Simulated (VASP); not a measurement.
# Cd2SeS (P-4m2) in VASP: further runs

Runs on Cd2SeS. Level: PBE. Tasks: single point.

Everything below comes from runs of VASP 6.6.1. Logs are shortened: lines on timing, memory, paths and dates and some standing lists are left out, and cuts for length are marked.

## Step 1: The cell of the first run

Symmetry: P-4m2, No. 115, tetragonal system. The conventional cell has a = 4.248 Å, b = 4.248 Å, c = 6.001 Å, α = 90.00°, β = 90.00°, γ = 90.00°. S (site symmetry -4m2) has 4 Cd at 2.56 Å within 3.4 Å. Within 3.4 Å of Cd (site symmetry 2mm) lie 2 S at 2.56 Å and 2 Se at 2.64 Å. Se (site symmetry -4m2) has 4 Cd at 2.64 Å within 3.5 Å.

## Step 2: Single point, PBE

Input file INCAR:

```
SYSTEM = Cd2SeS
ALGO = Normal ; EDIFF = 1E-6
ENCUT = 500 ; GGA = PE
GGA_COMPAT = .False. ; ISIF = 2
ISMEAR = 0 ; LASPH = .True.
LCHARG = .False. ; LREAL = .False.
LWAVE = .False. ; NBANDS = 26
NELM = 120 ; PREC = Accurate
SIGMA = 0.01
```

Input file KPOINTS:

```
k-points
0
Gamma
  4 4 4
  0 0 0
```

Input file POSCAR:

```
Cd2SeS
1.0
    4.2477477857      0.0000000000      0.0000000000
    0.0000000000      4.2477477857      0.0000000000
    0.0000000000      0.0000000000      6.0010676450
S Cd Se
1 2 1
Direct
    0.0000000000      0.0000000000      0.0000000000
    0.0000000000      0.5000000000      0.7619663871
    0.5000000000      0.0000000000      0.2380336129
    0.5000000000      0.5000000000      0.5000000000
```

Potentials or basis: VASP PAW PBE potentials, release 64 (S, Cd, Se).

The run is started by

```console
> cat potpaw_PBE.64/S/POTCAR potpaw_PBE.64/Cd/POTCAR potpaw_PBE.64/Se/POTCAR > POTCAR
> mpirun -np 1 vasp_std > vasp.out
```

OUTCAR:

```text
SYSTEM = Cd2SeS
   EDIFF = 1E-6
   ENCUT = 500
   GGA = PE
   ISIF = 2
   ISMEAR = 0
   LASPH = .True.
   LREAL = .False.
   NELM = 120
   PREC = Accurate

 ion  position               nearest neighbor table
   1  0.000  0.000  0.000-   2 2.56   3 2.56   2 2.56   3 2.56
   2  0.000  0.500  0.762-   1 2.56   1 2.56   4 2.64   4 2.64
   3  0.500  0.000  0.238-   1 2.56   1 2.56   4 2.64   4 2.64
   4  0.500  0.500  0.500-   2 2.64   3 2.64   3 2.64   2 2.64

  LATTYP: Found a simple tetragonal cell.
 ALAT       =     4.2477477857
 C/A-ratio  =     1.4127645867

  Lattice vectors:

 A1 = (   4.2477477857,   0.0000000000,   0.0000000000)
 A2 = (   0.0000000000,   4.2477477857,   0.0000000000)
 A3 = (   0.0000000000,   0.0000000000,   6.0010676450)

Analysis of symmetry for initial positions (statically):
=====================================================================
 Subroutine PRICEL returns:
 Original cell was already a primitive cell.

 Routine SETGRP: Setting up the symmetry group for a
 simple tetragonal supercell.

 Subroutine GETGRP returns: Found  8 space group operations
 (whereof  8 operations were pure point group operations)
 out of a pool of 16 trial point group operations.

The static configuration has the point symmetry D_2d.

Analysis of symmetry for dynamics (positions and initial velocities):
=====================================================================
 Subroutine PRICEL returns:
 Original cell was already a primitive cell.

 Routine SETGRP: Setting up the symmetry group for a
 simple tetragonal supercell.

 Subroutine GETGRP returns: Found  8 space group operations
 (whereof  8 operations were pure point group operations)
 out of a pool of 16 trial point group operations.

The dynamic configuration has the point symmetry D_2d.

 Subroutine INISYM returns: Found  8 space group operations
 (whereof  8 operations are pure point group operations),
 and found     1 'primitive' translations

----------------------------------------------------------------------------------------

                                     Primitive cell

  volume of cell :     108.2794

  direct lattice vectors                    reciprocal lattice vectors
     4.247747786  0.000000000  0.000000000     0.235418874  0.000000000  0.000000000
     0.000000000  4.247747786  0.000000000     0.000000000  0.235418874  0.000000000
     0.000000000  0.000000000  6.001067645     0.000000000  0.000000000  0.166637015

  length of vectors
     4.247747786  4.247747786  6.001067645     0.235418874  0.235418874  0.166637015

  position of ions in fractional coordinates (direct lattice)
     0.000000000  0.000000000  0.000000000
     0.000000000  0.500000000  0.761966387
     0.500000000  0.000000000  0.238033613
     0.500000000  0.500000000  0.500000000

  ion indices of the primitive-cell ions
   primitive index   ion index
                 1           1
                 2           2
                 3           3
                 4           4

----------------------------------------------------------------------------------------

 KPOINTS: k-points

Automatic generation of k-mesh.
 Grid dimensions read from file:
 generate k-points for:    4    4    4

 Generating k-lattice:

  Cartesian coordinates                     Fractional coordinates (reciprocal lattice)
     0.058854718  0.000000000  0.000000000     0.250000000  0.000000000  0.000000000
     0.000000000  0.058854718  0.000000000     0.000000000  0.250000000  0.000000000
     0.000000000  0.000000000  0.041659254     0.000000000  0.000000000  0.250000000

  Length of vectors
     0.058854718  0.058854718  0.041659254

  Shift w.r.t. Gamma in fractional coordinates (k-lattice)
     0.000000000  0.000000000  0.000000000

 Subroutine IBZKPT returns following result:
 ===========================================

 Found     18 irreducible k-points:

 Following reciprocal coordinates:
            Coordinates               Weight
  0.000000  0.000000  0.000000      1.000000
  0.250000  0.000000  0.000000      4.000000
  0.500000  0.000000  0.000000      2.000000
  0.250000  0.250000  0.000000      4.000000
  0.500000  0.250000  0.000000      4.000000
  0.500000  0.500000  0.000000      1.000000
[... 10 lines left out ...]
  0.500000  0.250000  0.500000      4.000000
  0.500000  0.500000  0.500000      1.000000
   k-points           NKPTS =     18   k-points in BZ     NKDIM =     18   number of bands    NBANDS=     26
   number of dos      NEDOS =    301   number of ions     NIONS =      4
   total plane-waves  NPLWV =  49152
   dimension x,y,z NGX =    32 NGY =   32 NGZ =   48
   dimension x,y,z NGXF=    64 NGYF=   64 NGZF=   96
   ions per type =               1   2   1
   NGX,Y,Z   is equivalent  to a cutoff of  12.52, 12.52, 13.30 a.u.
   NGXF,Y,Z  is equivalent  to a cutoff of  25.05, 25.05, 26.59 a.u.
 SYSTEM =  Cd2SeS
   PREC   = accura    normal or accurate (medium, high low for compatibility)
   ISTART =      0    job   : 0-new  1-cont  2-samecut
   ICHARG =      2    charge: 1-file 2-atom 10-const
   ISPIN  =      1    spin polarized calculation?
   LNONCOLLINEAR =      F non collinear calculations
   LSORBIT =      F    spin-orbit coupling
   LASPH  =      T    aspherical Exc in radial PAW
   ENCUT  =  500.0 eV  36.75 Ry    6.06 a.u.   7.74  7.74 10.94*2*pi/ulx,y,z
   NELM   =    120;   NELMIN=  2; NELMDL= -5     # of ELM steps
   EDIFF  = 0.1E-05   stopping-criterion for ELM
   LREAL  =      F    real-space projection
   EDIFFG = 0.1E-04   stopping-criterion for IOM
   NSW    =      0    number of steps for IOM
   IBRION =     -1    ionic relax: 0-MD 1-quasi-New 2-CG
   NFREE  =      0    steps in history (QN), initial steepest desc. (CG)
   ISIF   =      2    stress and relaxation
   ISYM   =      2    0-nonsym 1-usesym 2-fastsym
   POTIM  = 0.5000    time-step for ionic-motion
   TEBEG  =    0.0;   TEEND  =   0.0 temperature during run
   PSTRESS=    0.0 pullay stress
   NELECT =      36.0000    total number of electrons
   NUPDOWN=      -1.0000    fix difference up-down
   EMIN   =  10.00;   EMAX   =-10.00  energy-range for DOS
   EFERMI =   0.00;   METHOD = LEGACY
   ISMEAR =     0;   SIGMA  =   0.01  broadening in eV -4-tet -1-fermi 0-gaus
   EFERMI_NEDOS =   21; number of points for ismear=-14 and -15
   IALGO  =     38    algorithm
   IMIX   =      4    mixing-type and parameters
     AMIX     =   0.40;   BMIX     =  1.00
     AMIX_MAG =   1.60;   BMIX_MAG =  1.00
  volume/ion in A,a.u.               =      27.07       182.68
  Fermi-wavevector in a.u.,A,eV,Ry     =   1.134123  2.143183 17.500304  1.286236
  Thomas-Fermi vector in A             =   2.270827
   LORBIT       =      0    0 simple, 1 ext, 2 COOP (PROOUT), +10 PAW based schemes
   GGA     = PE    functional components
   LHFCALC =     F    Hartree Fock is set to
   AEXX    =    0.0000 exact exchange contribution
   IVDW    =     0    specifies the selected vdW correction
   LEPSILON=     F    determine dielectric tensor
   LRPA    =     F    only Hartree local field effects (RPA)
 non-spin polarized calculation
 Gauss-broadening in eV      SIGMA  =   0.01
  energy-cutoff  :      500.00
  volume of cell :      108.28
 maximum number of plane-waves:      2768
 NGX is ok and might be reduce to    32
   NGX = 15   NGY = 15   NGZ = 21

 number of electron      36.0000011 magnetization

 Free energy of the ion-electron system (eV)
  ---------------------------------------------------
  ext. energy  EPLUGINS =         0.00000000
  ---------------------------------------------------
  free energy    TOTEN  =       -11.57544226 eV

  energy without entropy =      -11.57544226  energy(sigma->0) =      -11.57544226

 E-fermi :   1.0678     XC(G=0):  -8.9049

 val. band max:        0.9709487196   @ k =   0.0000   0.0000   0.0000
 cond. band min:       1.7350786808   @ k =   0.0000   0.0000   0.0000
 fundamental gap:      0.7641299612
 Fermi energy:         1.0678163245

 k-point     1 :       0.0000    0.0000    0.0000
  band No.  band energies     occupation
      1     -11.4066      2.00000
      2     -10.9083      2.00000
      3      -6.8312      2.00000
      4      -6.8312      2.00000
      5      -6.8282      2.00000
      6      -6.6376      2.00000
[... 18 lines left out ...]
     25      10.0166      0.00000
     26      11.2322      0.00000

 k-point     2 :       0.2500    0.0000    0.0000
  band No.  band energies     occupation
      1     -11.2708      2.00000
      2     -10.9183      2.00000
      3      -6.7930      2.00000
      4      -6.7699      2.00000
      5      -6.7026      2.00000
      6      -6.6597      2.00000
[... 18 lines left out ...]
     25       9.2974      0.00000
     26       9.6707      0.00000

 k-point     3 :       0.5000    0.0000    0.0000
  band No.  band energies     occupation
      1     -11.0527      2.00000
      2     -11.0070      2.00000
      3      -6.7185      2.00000
      4      -6.7123      2.00000
      5      -6.6903      2.00000
      6      -6.6754      2.00000
[... 18 lines left out ...]
     25       8.2188      0.00000
     26       8.4022      0.00000

 k-point     4 :       0.2500    0.2500    0.0000
  band No.  band energies     occupation
      1     -11.1570      2.00000
      2     -10.9076      2.00000
      3      -6.7039      2.00000
      4      -6.6990      2.00000
      5      -6.6746      2.00000
      6      -6.6302      2.00000
[... 18 lines left out ...]
     25       8.7965      0.00000
     26       9.0263      0.00000

 k-point     5 :       0.5000    0.2500    0.0000
  band No.  band energies     occupation
      1     -10.9896      2.00000
      2     -10.9482      2.00000
      3      -6.6690      2.00000
      4      -6.6500      2.00000
      5      -6.6255      2.00000
      6      -6.6211      2.00000
[... 18 lines left out ...]
     25       9.8393      0.00000
     26      10.1261      0.00000

 k-point     6 :       0.5000    0.5000    0.0000
  band No.  band energies     occupation
      1     -10.9257      2.00000
      2     -10.8891      2.00000
      3      -6.6389      2.00000
      4      -6.6389      2.00000
      5      -6.5683      2.00000
      6      -6.5470      2.00000
[... 253 lines left out ...]
 k-point    15 :       0.5000    0.0000    0.5000
  band No.  band energies     occupation
      1     -11.0488      2.00000
      2     -11.0039      2.00000
      3      -6.7474      2.00000
      4      -6.7382      2.00000
      5      -6.7186      2.00000
      6      -6.7162      2.00000
[... 18 lines left out ...]
     25       7.9977      0.00000
     26       8.6400      0.00000

 k-point    16 :       0.2500    0.2500    0.5000
  band No.  band energies     occupation
      1     -11.0525      2.00000
      2     -11.0070      2.00000
      3      -6.7168      2.00000
      4      -6.7112      2.00000
      5      -6.6973      2.00000
      6      -6.6731      2.00000
[... 18 lines left out ...]
     25       8.3205      0.00000
     26       8.3384      0.00000

 k-point    17 :       0.5000    0.2500    0.5000
  band No.  band energies     occupation
      1     -10.9884      2.00000
      2     -10.9470      2.00000
      3      -6.7007      2.00000
      4      -6.6996      2.00000
      5      -6.6709      2.00000
      6      -6.6456      2.00000
[... 18 lines left out ...]
     25       9.0896      0.00000
     26       9.0999      0.00000

 k-point    18 :       0.5000    0.5000    0.5000
  band No.  band energies     occupation
      1     -10.9274      2.00000
      2     -10.8900      2.00000
      3      -6.6581      2.00000
      4      -6.6366      2.00000
      5      -6.6366      2.00000
      6      -6.5886      2.00000
[... 18 lines left out ...]
     25       8.8064      0.00000
     26       8.8064      0.00000

------------------------ aborting loop because EDIFF is reached ----------------------------------------

  FORCE on cell =-STRESS in cart. coord.  units (eV):
  Direction    XX          YY          ZZ          XY          YZ          ZX
  --------------------------------------------------------------------------------------
  -------------------------------------------------------------------------------------
  Total        1.2458615      1.2458615      1.1462634      0.0000000      0.0000000     -0.0000000
  in kB       18.4346279     18.4346279     16.9609053      0.0000000      0.0000000     -0.0000000
  external PRESSURE =      17.9433871 kB  Pullay stress =       0.0000000 kB

 VOLUME and BASIS-vectors are now :
 -----------------------------------------------------------------------------
  energy-cutoff  :      500.00
  volume of cell :      108.28
      direct lattice vectors                 reciprocal lattice vectors
     4.247747786  0.000000000  0.000000000     0.235418874  0.000000000  0.000000000
     0.000000000  4.247747786  0.000000000     0.000000000  0.235418874  0.000000000
     0.000000000  0.000000000  6.001067645     0.000000000  0.000000000  0.166637015

 POSITION                                       TOTAL-FORCE (eV/Angst)
 -----------------------------------------------------------------------------------
      0.00000      0.00000      0.00000         0.000000      0.000000      0.000000
      0.00000      2.12387      4.57261         0.000000      0.000000      0.011583
      2.12387      0.00000      1.42846         0.000000      0.000000     -0.011583
      2.12387      2.12387      3.00053         0.000000     -0.000000      0.000000
 -----------------------------------------------------------------------------------
    total drift:                                0.000000      0.000000      0.000000

  FREE ENERGIE OF THE ION-ELECTRON SYSTEM (eV)
  ---------------------------------------------------
  free  energy   TOTEN  =       -11.5754422627 eV

  energy  without entropy=      -11.5754422627  energy(sigma->0) =      -11.57544226
```

Wall time 29 s (1 thread of Intel Xeon (Emerald Rapids), shared host); peak memory 0.23 GiB.

Results:

```yaml
Free_energy: -11.5754 eV
Pressure: 1.8 GPa
Largest_force: 0.012 eV/Å
Band_gap_on_the_k_mesh: 0.76 eV
```

Forces in eV/Å, atoms in the order of the input:
```
S    0.000  0.000  0.000
Cd   0.000  0.000  0.012
Cd   0.000  0.000 -0.012
Se   0.000  0.000  0.000
```

Caveat: semilocal functionals underestimate gaps, and a narrow one can read as zero.

## Step 3: Single point, PBE

Input file INCAR:

```
SYSTEM = Cd2SeS
ALGO     = Normal         ! electronic algorithm
EDIFF    = 1E-6           ! SCF threshold, eV
ENCUT    = 500            ! plane-wave cutoff, eV
GGA      = PE             ! functional
GGA_COMPAT= .FALSE.      
ISIF     = 2              ! what is computed and relaxed
ISMEAR   = -1             ! smearing method
LASPH    = .TRUE.         ! aspherical terms in the spheres
LCHARG   = .FALSE.        ! write CHGCAR
LREAL    = .FALSE.        ! projectors in reciprocal space
LWAVE    = .FALSE.        ! write WAVECAR
NBANDS   = 26             ! bands
NELM     = 120            ! most SCF steps
PREC     = Accurate       ! precision mode
SIGMA    = 0.001          ! smearing width, eV
```

Input file KPOINTS:

```
k-points
0
G
  4 4 4
  0 0 0
```

POSCAR is that of step 2.

Potentials or basis: VASP PAW PBE potentials, release 64 (S, Cd, Se).

The run is started by

```console
> cat potpaw_PBE.64/S/POTCAR potpaw_PBE.64/Cd/POTCAR potpaw_PBE.64/Se/POTCAR > POTCAR
> mpirun -np 1 vasp_std > vasp.out
```

It took 36 s on 1 thread of Intel Xeon 8481C, shared host; peak memory 0.23 GiB.

It converged, with:

```yaml
Free_energy: -11.5754 eV
Pressure: 1.8 GPa
Largest_force: 0.012 eV/Å
Band_gap_on_the_k_mesh: 0.76 eV
```

Forces on the atoms (eV/Å):
```
S    0.000  0.000  0.000
Cd   0.000  0.000  0.012
Cd   0.000  0.000 -0.012
Se   0.000  0.000  0.000
```

Stress tensor (GPa, compression positive):
```
1.84 0.00 0.00
0.00 1.84 0.00
0.00 0.00 1.70
```

Levels at points of the mesh, in eV from the valence-band top:
```
           k point  band 16  band 17  band 18  band 19  band 20  band 21
(0.00, 0.00, 0.00)    -0.05     0.00     0.00     0.76     3.35     3.96
(0.50, 0.00, 0.00)    -1.98    -1.04    -0.50     3.81     3.96     5.71
(0.50, 0.50, 0.00)    -1.81    -1.81    -1.66     3.13     3.54     3.98
(0.00, 0.00, 0.50)    -1.28    -0.75    -0.75     3.32     3.35     4.42
(0.50, 0.00, 0.50)    -0.79    -0.72    -0.47     2.52     2.72     6.57
(0.50, 0.50, 0.50)    -2.16    -2.16    -2.10     5.06     5.06     5.24
```

Caveat: semilocal functionals underestimate gaps, and a narrow one can read as zero.

[end of part 1 of 2]
